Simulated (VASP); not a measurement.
Calculation: r2SCAN meta-GGA, VASP's PBE PAW potentials (set 64) (plane waves; VASP).

The input files of a VASP run:

**KPOINTS**
```
Automatic mesh
0
Gamma
8 8 8
0 0 0
```

POSCAR:
```
MgSe
1
   -0.0000000000     2.7313044676     2.7313044676
    2.7313044676     0.0000000000     2.7313044676
    2.7313044676     2.7313044676     0.0000000000
Mg Se
1 1
Direct
  0.0000000000   0.0000000000   0.0000000000
  0.5000000000   0.5000000000   0.5000000000
```

INCAR:
```
SYSTEM = MgSe
PREC = Accurate; ENCUT = 400; LREAL = F
LASPH = T
EDIFF = 1E-8; NELM = 100; ALGO = Normal
LMAXMIX = 4; LMIXTAU = T
ISMEAR = 0; SIGMA = 0.05
METAGGA = R2SCAN
IBRION = 1; NSW = 30; ISIF = 2
EDIFFG = -0.001
LWAVE = F; LCHARG = F
```

POTCAR, in this order: Mg Se (PBE.64 set). Program: vasp_std.

The run wrote:

**OUTCAR**
```
 ion  position               nearest neighbor table
   1  0.000  0.000  0.000-   2 2.73   2 2.73   2 2.73   2 2.73   2 2.73   2 2.73
   2  0.500  0.500  0.500-   1 2.73   1 2.73   1 2.73   1 2.73   1 2.73   1 2.73
  LATTYP: Found a face centered cubic cell.
 ALAT       =     5.4626089352
 Subroutine PRICEL returns:
 Original cell was already a primitive cell.
 Subroutine GETGRP returns: Found 48 space group operations
The static configuration has the point symmetry O_h .
The dynamic configuration has the point symmetry O_h .
 Subroutine INISYM returns: Found 48 space group operations
 Subroutine IBZKPT returns following result:
 Found     29 irreducible k-points:

 Following reciprocal coordinates:
            Coordinates               Weight
  0.000000  0.000000  0.000000      1.000000
  0.125000  0.000000  0.000000      8.000000
  0.250000  0.000000  0.000000      8.000000
  0.375000  0.000000  0.000000      8.000000
  0.500000  0.000000  0.000000      4.000000
  0.125000  0.125000  0.000000      6.000000
  0.250000  0.125000  0.000000     24.000000
  0.375000  0.125000  0.000000     24.000000
  0.500000  0.125000  0.000000     24.000000
 -0.375000  0.125000  0.000000     24.000000
 -0.250000  0.125000  0.000000     24.000000
 -0.125000  0.125000  0.000000     12.000000
  0.250000  0.250000  0.000000      6.000000
  0.375000  0.250000  0.000000     24.000000
  0.500000  0.250000  0.000000     24.000000
 -0.375000  0.250000  0.000000     24.000000
 -0.250000  0.250000  0.000000     12.000000
  0.375000  0.375000  0.000000      6.000000
  0.500000  0.375000  0.000000     24.000000
 -0.375000  0.375000  0.000000     12.000000
  0.500000  0.500000  0.000000      3.000000
  0.375000  0.250000  0.125000     24.000000
  0.500000  0.250000  0.125000     48.000000
 -0.375000  0.250000  0.125000     24.000000
...
```

### OSZICAR
```
       N       E                     dE             d eps       ncg     rms          rms(c)
DAV:   1     0.578912271751E+01    0.57891E+01   -0.32136E+03   472   0.666E+02
DAV:   2    -0.218163057977E+02   -0.27605E+02   -0.26009E+02   584   0.963E+01
DAV:   3    -0.227213186134E+02   -0.90501E+00   -0.90501E+00   552   0.238E+01
DAV:   4    -0.227239608636E+02   -0.26423E-02   -0.26423E-02   736   0.150E+00
DAV:   5    -0.227239631168E+02   -0.22532E-05   -0.22532E-05   576   0.389E-02    0.340E+00
DAV:   6    -0.213434829542E+02    0.13805E+01   -0.99946E-01   552   0.679E+00    0.254E+00
DAV:   7    -0.211591786632E+02    0.18430E+00   -0.43883E-01   464   0.356E+00    0.776E-01
DAV:   8    -0.213287224058E+02   -0.16954E+00   -0.24410E-01   536   0.397E+00    0.654E-01
DAV:   9    -0.213145771759E+02    0.14145E-01   -0.51913E-02   488   0.208E+00    0.162E-01
DAV:  10    -0.213147907227E+02   -0.21355E-03   -0.18768E-04   688   0.142E-01    0.166E-01
DAV:  11    -0.213694202434E+02   -0.54630E-01   -0.17447E-02   496   0.121E+00    0.146E-01
DAV:  12    -0.213770053941E+02   -0.75852E-02   -0.54908E-03   568   0.877E-01    0.139E-01
DAV:  13    -0.213779511678E+02   -0.94577E-03   -0.10410E-03   464   0.231E-01    0.201E-01
DAV:  14    -0.213779304194E+02    0.20748E-04   -0.48592E-04   472   0.195E-01    0.214E-01
DAV:  15    -0.213779906432E+02   -0.60224E-04   -0.36400E-05   512   0.698E-02    0.213E-01
DAV:  16    -0.213779829868E+02    0.76564E-05   -0.67711E-07   680   0.113E-02    0.214E-01
DAV:  17    -0.213779802137E+02    0.27731E-05   -0.81057E-06   480   0.331E-02    0.216E-01
DAV:  18    -0.213779776262E+02    0.25874E-05   -0.94134E-07   504   0.125E-02    0.218E-01
DAV:  19    -0.213780153401E+02   -0.37714E-04   -0.12514E-05   480   0.363E-02    0.188E-01
DAV:  20    -0.213780325817E+02   -0.17242E-04   -0.35706E-05   464   0.618E-02    0.149E-01
DAV:  21    -0.213780692404E+02   -0.36659E-04   -0.37866E-05   496   0.655E-02    0.939E-02
DAV:  22    -0.213780909838E+02   -0.21743E-04   -0.16491E-05   496   0.450E-02    0.519E-02
DAV:  23    -0.213780927189E+02   -0.17351E-05   -0.90489E-06   544   0.364E-02    0.157E-02
DAV:  24    -0.213780934717E+02   -0.75280E-06   -0.18591E-06   496   0.144E-02    0.428E-03
DAV:  25    -0.213780914083E+02    0.20634E-05   -0.14831E-07   552   0.560E-03    0.972E-04
DAV:  26    -0.213780920008E+02   -0.59253E-06   -0.10112E-07   496   0.266E-03    0.189E-04
DAV:  27    -0.213780909389E+02    0.10619E-05   -0.32834E-08   496   0.227E-03    0.133E-04
DAV:  28    -0.213780913281E+02   -0.38923E-06   -0.23299E-09   256   0.614E-04    0.377E-05
DAV:  29    -0.213780912124E+02    0.11570E-06   -0.10627E-10   256   0.118E-04    0.221E-05
DAV:  30    -0.213780913089E+02   -0.96434E-07   -0.29783E-10   256   0.235E-04    0.147E-05
DAV:  31    -0.213780912799E+02    0.29001E-07   -0.20046E-11   256   0.524E-05    0.358E-06
DAV:  32    -0.213780912829E+02   -0.30478E-08   -0.49767E-12   256   0.282E-05
   1 F= -.21378091E+02 E0= -.21378091E+02  d E =-.213781E+02
```

### OUTCAR
```
------------------------ aborting loop because EDIFF is reached ----------------------------------------
  FORCE on cell =-STRESS in cart. coord.  units (eV):
  Direction    XX          YY          ZZ          XY          YZ          ZX
  --------------------------------------------------------------------------------------
  Total        0.0072669      0.0072669      0.0072669      0.0000000     -0.0000000      0.0000000
  in kB        0.2857042      0.2857042      0.2857042      0.0000000     -0.0000000      0.0000000
  external PRESSURE =       0.2857042 kB  Pullay stress =       0.0000000 kB
  volume of cell :       40.75
      direct lattice vectors                 reciprocal lattice vectors
     0.000000000  2.731304468  2.731304468    -0.183062711  0.183062711  0.183062711
     2.731304468  0.000000000  2.731304468     0.183062711 -0.183062711  0.183062711
     2.731304468  2.731304468  0.000000000     0.183062711  0.183062711 -0.183062711
 POSITION                                       TOTAL-FORCE (eV/Angst)
 -----------------------------------------------------------------------------------
      0.00000      0.00000      0.00000        -0.000000     -0.000000      0.000000
      2.73130      2.73130      2.73130         0.000000      0.000000     -0.000000
 -----------------------------------------------------------------------------------
    total drift:                                0.000000      0.000000      0.000000
  FREE ENERGIE OF THE ION-ELECTRON SYSTEM (eV)
  ---------------------------------------------------
  free  energy   TOTEN  =       -21.3780912829 eV

  energy  without entropy=      -21.3780912829  energy(sigma->0) =      -21.37809128

 reached required accuracy - stopping structural energy minimisation
```
(Selected blocks of OUTCAR.)

The structure comes from a computed database's MgSe entry (Fm-3m); how it stands against other phases isn't given here. It was relaxed first. The start is the result of an earlier pass.
